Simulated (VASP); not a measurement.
All values below come from PBEsol GGA, VASP's PBE PAW potentials (set 64) (plane waves; VASP).

A VASP calculation is set up with these files.

File POSCAR:
```
Cr
1
   -1.4039761048     1.4039761048     1.4039761048
    1.4039761048    -1.4039761048     1.4039761048
    1.4039761048     1.4039761048    -1.4039761048
Cr
1
Direct
  0.0000000000   0.0000000000   0.0000000000
```

**KPOINTS**
```
k-points along high-symmetry lines
15
Line-mode
Reciprocal
  0.000000   0.000000   0.000000 ! GAMMA
  0.500000  -0.500000   0.500000 ! H

  0.500000  -0.500000   0.500000 ! H
  0.000000   0.000000   0.500000 ! N

  0.000000   0.000000   0.500000 ! N
  0.000000   0.000000   0.000000 ! GAMMA

  0.000000   0.000000   0.000000 ! GAMMA
  0.250000   0.250000   0.250000 ! P

  0.250000   0.250000   0.250000 ! P
  0.500000  -0.500000   0.500000 ! H

  0.250000   0.250000   0.250000 ! P
  0.000000   0.000000   0.500000 ! N
```

INCAR:
```
NELM = 100   # most electronic steps
LREAL = .FALSE.
LMAXMIX = 4
ICHARG = 11
LCHARG = .FALSE.
SIGMA = 0.05
ENCUT = 400
ISMEAR = 0   # Gaussian
LASPH = .TRUE.
ALGO = Normal
EDIFF = 1E-7
SYSTEM = Cr
GGA = PS
PREC = Accurate
LWAVE = .FALSE.
LORBIT = 11
```

POTCAR, in this order: Cr_pv (PBE.64 set). Program: vasp_std. Read from the step before: CHGCAR.

The run wrote:

OUTCAR:
```
 ion  position               nearest neighbor table
   1  0.000  0.000  0.000-
  LATTYP: Found a body centered cubic cell.
 ALAT       =     2.8079522096
 Subroutine PRICEL returns:
 Original cell was already a primitive cell.
 Subroutine GETGRP returns: Found 48 space group operations
The static configuration has the point symmetry O_h .
The dynamic configuration has the point symmetry O_h .
 Subroutine INISYM returns: Found 48 space group operations
   k-points           NKPTS =     90   k-points in BZ     NKDIM =     90   number of bands    NBANDS=     10
   number of dos      NEDOS =    301   number of ions     NIONS =      1
   total plane-waves  NPLWV =   4096
   dimension x,y,z NGX =    16 NGY =   16 NGZ =   16
   dimension x,y,z NGXF=    32 NGYF=   32 NGZF=   32
   ions per type =               1
   PREC   = accura    normal or accurate (medium, high low for compatibility)
   ISTART =      0    job   : 0-new  1-cont  2-samecut
   ICHARG =     11    charge: 1-file 2-atom 10-const
   ISPIN  =      1    spin polarized calculation?
   LNONCOLLINEAR =      F non collinear calculations
   LSORBIT =      F    spin-orbit coupling
   INIWAV =      1    electr: 0-lowe 1-rand  2-diag
   ENCUT  =  400.0 eV  29.40 Ry    5.42 a.u.   3.97  3.97  3.97*2*pi/ulx,y,z
   NELM   =    100;   NELMIN=  2; NELMDL= -5     # of ELM steps
   EDIFF  = 0.1E-06   stopping-criterion for ELM
   LREAL  =      F    real-space projection
   NLSPLINE    = F    spline interpolate recip. space projectors
   LMAXMIX     =    4 max onsite mixed and CHGCAR
   VOSKOWN=      0    Vosko Wilk Nusair interpolation
   EDIFFG = 0.1E-05   stopping-criterion for IOM
   NSW    =      0    number of steps for IOM
   NBLOCK =      1;   KBLOCK =      1    inner block; outer block
   IBRION =     -1    ionic relax: 0-MD 1-quasi-New 2-CG
   NFREE  =      0    steps in history (QN), initial steepest desc. (CG)
   ISIF   =      2    stress and relaxation
   ISYM   =      2    0-nonsym 1-usesym 2-fastsym
   TEIN   =    0.0    initial temperature
   TEBEG  =    0.0;   TEEND  =   0.0 temperature during run
   SMASS  =  -3.00    Nose mass-parameter (am)
...
```

### OSZICAR
```
       N       E                     dE             d eps       ncg     rms          rms(c)
DAV:   1     0.601709458583E+02    0.60171E+02   -0.65791E+03  1818   0.123E+03
DAV:   2    -0.100003078251E+02   -0.70171E+02   -0.67879E+02  1814   0.291E+02
DAV:   3    -0.110116581548E+02   -0.10114E+01   -0.98850E+00  1952   0.419E+01
DAV:   4    -0.110171082184E+02   -0.54501E-02   -0.54496E-02  1952   0.320E+00
DAV:   5    -0.110171730730E+02   -0.64855E-04   -0.64856E-04  1940   0.319E-01
DAV:   6    -0.110171743573E+02   -0.12843E-05   -0.12832E-05  1974   0.425E-02
DAV:   7    -0.110171743866E+02   -0.29306E-07   -0.30053E-07  1884   0.622E-03
   1 F= -.11017174E+02 E0= -.11016425E+02  d E =-.149804E-02
```

### OUTCAR
```
 val. band max:       11.7662608265   @ k =   0.2143  -0.2143   0.2143

 cond. band min:      11.8025812902   @ k =   0.1786  -0.1786   0.5000



 k-point     1 :       0.0000    0.0000    0.0000
  band No.  band energies     occupation
      1     -31.0872      2.00000
      2     -31.0872      2.00000
      3     -31.0872      2.00000
      4       3.4035      2.00000
      5      10.4696      2.00000
      6      10.4696      2.00000
      7      10.4696      2.00000
      8      12.6107      0.00000
      9      12.6107      0.00000
     10      18.5548      0.00000

 k-point     2 :       0.0357   -0.0357    0.0357
  band No.  band energies     occupation
      1     -31.1068      2.00000
      2     -31.0956      2.00000
      3     -31.0956      2.00000
      4       3.5208      2.00000
      5      10.4639      2.00000
      6      10.4639      2.00000
      7      10.5099      2.00000
      8      12.5251      0.00000
      9      12.6432      0.00000
     10      18.5548      0.00000

 k-point     3 :       0.0714   -0.0714    0.0714
  band No.  band energies     occupation
      1     -31.1622      2.00000
      2     -31.1206      2.00000
      3     -31.1206      2.00000
      4       3.8649      2.00000
      5      10.4527      2.00000
      6      10.4527      2.00000
      7      10.6291      2.00000
      8      12.2743      0.00000
      9      12.7377      0.00000
     10      18.5548      0.00000

 k-point     4 :       0.1071   -0.1071    0.1071
  band No.  band energies     occupation
      1     -31.2477      2.00000
      2     -31.1617      2.00000
      3     -31.1617      2.00000
      4       4.4121      2.00000
      5      10.4521      2.00000
      6      10.4521      2.00000
      7      10.8227      2.00000
      8      11.8764      0.02219
      9      12.8846      0.00000
     10      18.5547      0.00000

 k-point     5 :       0.1429   -0.1429    0.1429
  band No.  band energies     occupation
...
```

Cr is a metal here, with no gap: the printed "val. band max" and "cond. band min" are only the levels nearest the Fermi level among the sampled k-points, not band edges. Band 10 stays at 18.55 eV at all the k-points shown. So flat a level among a metal's broad empty bands is most likely a ghost state of the PAW potential, not a real band of Cr.

The density is held fixed in this step, so its total energy and stress have no physical meaning.

The structure comes from a measured Cr entry (Im-3m) of the Crystallography Open Database, whose conditions weren't checked. It was relaxed first, which changed the volume by -8 %. The run is not spin-polarised, so no magnetic state was tried.
